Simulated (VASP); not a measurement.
A run of VASP 6.6.1 is set up as follows.

Contents of INCAR:

```
PREC = Accurate
ENCUT = 520
EDIFF = 1E-6
ISMEAR = 0
SIGMA = 0.02
LREAL = False
LASPH = True
NELM = 100
ALGO = Normal
ISIF = 2
LWAVE = False
LCHARG = True
LDIPOL = True
IDIPOL = 3
DIPOL = 0.5 0.5 0.500
GGA = PE
IVDW = 12
LELF = True
LVHAR = True
LVACPOTAV = True
NBANDS = 12
```

The input KPOINTS:

```
Automatic mesh
0
Gamma
  9 9 1
```

Contents of POSCAR:

```
AsP
1.0
    3.4237194663      0.0000000000      0.0000000000
   -1.7118597331      2.9650280332      0.0000000000
    0.0000000000      0.0000000000     28.0000000000
P As
1 1
Direct
    0.3333333333      0.6666666667      0.5236412171
    0.6666666667      0.3333333333      0.4763587829
```

Potentials or basis: VASP PAW PBE potentials, release 64 (P, As).

The run is started by

```console
$ cat potpaw_PBE.64/P/POTCAR potpaw_PBE.64/As/POTCAR > POTCAR
$ mpirun -np 1 vasp_std > vasp.out
```

Problem. What does it give for the dispersion energy per atom?

Solution. -0.211 eV.

Problem. Predict the band gap on the k mesh.

Solution. 1.77 eV, indirect (least direct gap 2.35 eV).

Problem. What does it give for the ionisation potential of the upper face?

Solution. 5.94 eV.

Forces in eV/Å, atoms in the order of the input:
```
P    0.000  0.000  0.030
As   0.000  0.000 -0.030
```

PBE gaps usually lie below the measured ones, often by a third to a half.

Cost: the PBE+D3(BJ) single point behind this (2 atoms in its input) took 43 s of wall time on one MPI rank of Intel Xeon 6975P-C (Granite Rapids). The host was shared with other jobs.
